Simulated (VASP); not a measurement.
VASP runs on Sc (hcp) share one base input (PBE GGA, plane waves, VASP's PBE PAW potentials (set 64)) and change the settings named in each case.

File KPOINTS:
```
Automatic
0
G
 11 11 6
```

File POSCAR:
```
Sc
1
    1.6881000000    -2.9238750000     0.0000000000
    1.6881000000     2.9238750000     0.0000000000
    0.0000000000     0.0000000000     5.3754000000
Sc
2
Direct
  0.3333330000   0.6666670000   0.2500000000
  0.6666670000   0.3333330000   0.7500000000
```

### INCAR
```
ISIF  =  2   ! forces and stress, cell fixed
LWAVE  =  .FALSE.
GGA  =  PE
NELM  =  100   ! most electronic steps
ISMEAR  =  1   ! Methfessel-Paxton
LREAL  =  .FALSE.   ! projection in real space or not
LCHARG  =  .FALSE.
ENCUT  =  400
SIGMA  =  0.1   ! width (eV)
ALGO  =  Normal   ! blocked Davidson
LASPH  =  .TRUE.   ! aspherical one-centre terms
LMAXMIX  =  4   ! l cut-off of mixed one-centre charges
EDIFF  =  1E-6   ! SCF stop (eV)
SYSTEM  =  Sc
PREC  =  Accurate
```

POTCAR, in this order: Sc_sv (PBE.64 set). Program: vasp_std.

```json
[
 {"change": "base run", "pressure (GPa)": "-3.60", "electronic steps": "13"},
 {"change": "AMIX = 0.05, BMIX = 0.0001, IMIX = 1", "pressure (GPa)": "-3.32", "electronic steps": "85"},
 {"change": "AMIX = 0.6, BMIX = 3.0, IMIX = 1", "pressure (GPa)": "-3.64", "electronic steps": "19"},
 {"change": "AMIX = 0.05, BMIX = 0.0001, IMIX = 4", "pressure (GPa)": "-3.59", "electronic steps": "14"},
 {"change": "AMIX = 0.1, BMIX = 1.0, IMIX = 1", "pressure (GPa)": "-3.48", "electronic steps": "51"},
 {"change": "AMIX = 1.0, BMIX = 3.0, IMIX = 1", "pressure (GPa)": "-3.62", "electronic steps": "13"}
]
```

Left out are runs that ran out of time, are held back, or changed the cell or the kind of run, fixed moments of cells without a moment, rows past the twelfth, gaps on odd meshes, pressures of charged cells and columns that move by less than the noise.

The compound is Sc in the hcp structure. The cell was not relaxed at this level. Mixing settings change only the path to self-consistency, not the converged state, so the differences in pressure are leftover SCF error at EDIFF = 1E-6, not a physical effect. The stress converges more slowly than the energy on which the run stops.
